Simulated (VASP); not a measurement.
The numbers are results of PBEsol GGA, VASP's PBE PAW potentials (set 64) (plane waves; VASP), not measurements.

VASP ran on this input.

### KPOINTS
```
Automatic mesh
0
gamma
7 7 7
0 0 0
```

**INCAR**
```
SYSTEM = KI
PREC = Accurate
ENCUT = 525
EDIFF = 1E-6
NELM = 100
ALGO = Normal
LREAL = .FALSE.
LASPH = .TRUE.
ISMEAR = 0
SIGMA = 0.01
GGA = PS
LMAXMIX = 4
LWAVE = .FALSE.
LCHARG = .FALSE.
ISIF = 2
```

File POSCAR:
```
KI
1
    0.0000000000     3.5424350000     3.5424350000
    3.5424350000     0.0000000000     3.5424350000
    3.5424350000     3.5424350000     0.0000000000
K I
1 1
Direct
 -0.0003540000  -0.0017200000   0.0001060000
  0.5003540000   0.5017200000   0.4998940000
```

POTCAR, in this order: K_sv I (PBE.64 set). Program: vasp_std.

What VASP printed:

**OSZICAR**
```
       N       E                     dE             d eps       ncg     rms          rms(c)
DAV:   1     0.932734717819E+02    0.93273E+02   -0.65861E+03  4128   0.113E+03
DAV:   2     0.324014693636E+00   -0.92949E+02   -0.86725E+02  4924   0.247E+02
DAV:   3    -0.558351249860E+01   -0.59075E+01   -0.58784E+01  5360   0.578E+01
DAV:   4    -0.589885801233E+01   -0.31535E+00   -0.31503E+00  7784   0.117E+01
DAV:   5    -0.589995588012E+01   -0.10979E-02   -0.10978E-02  5308   0.727E-01    0.287E+00
DAV:   6    -0.581593974958E+01    0.84016E-01   -0.11663E-01  5120   0.244E+00    0.208E+00
DAV:   7    -0.580845765875E+01    0.74821E-02   -0.12438E-01  5208   0.215E+00    0.861E-01
DAV:   8    -0.581296891907E+01   -0.45113E-02   -0.15792E-02  5296   0.106E+00    0.224E-01
DAV:   9    -0.581286722213E+01    0.10170E-03   -0.61307E-04  5384   0.165E-01    0.997E-02
DAV:  10    -0.581318099331E+01   -0.31377E-03   -0.50676E-04  4984   0.133E-01    0.838E-02
DAV:  11    -0.581318029544E+01    0.69787E-06   -0.59853E-05  5536   0.480E-02    0.130E-02
DAV:  12    -0.581318123459E+01   -0.93915E-06   -0.48813E-06  5192   0.223E-02
   1 F= -.58131812E+01 E0= -.58131812E+01  d E =-.221074-109
```

File OUTCAR:
```
------------------------ aborting loop because EDIFF is reached ----------------------------------------
  FORCE on cell =-STRESS in cart. coord.  units (eV):
  Direction    XX          YY          ZZ          XY          YZ          ZX
  --------------------------------------------------------------------------------------
  Total       -0.1823774     -0.1833354     -0.1816878     -0.0000375     -0.0000457     -0.0002780
  in kB       -3.2865930     -3.3038576     -3.2741663     -0.0006766     -0.0008236     -0.0050102
  external PRESSURE =      -3.2882056 kB  Pullay stress =       0.0000000 kB
  volume of cell :       88.91
      direct lattice vectors                 reciprocal lattice vectors
     0.000000000  3.542435000  3.542435000    -0.141145850  0.141145850  0.141145850
     3.542435000  0.000000000  3.542435000     0.141145850 -0.141145850  0.141145850
     3.542435000  3.542435000  0.000000000     0.141145850  0.141145850 -0.141145850
  FREE ENERGIE OF THE ION-ELECTRON SYSTEM (eV)
  ---------------------------------------------------
  free  energy   TOTEN  =        -5.8131812346 eV

  energy  without entropy=       -5.8131812346  energy(sigma->0) =       -5.81318123
```
(Selected blocks of OUTCAR.)

The structure comes from a computed database's KI entry; how it stands against other phases isn't given here. The cell was not relaxed at this level, atoms are displaced from their ideal sites. The run is one of a series of settings (ENCUT = 525 against the base run), some of them coarse on purpose.
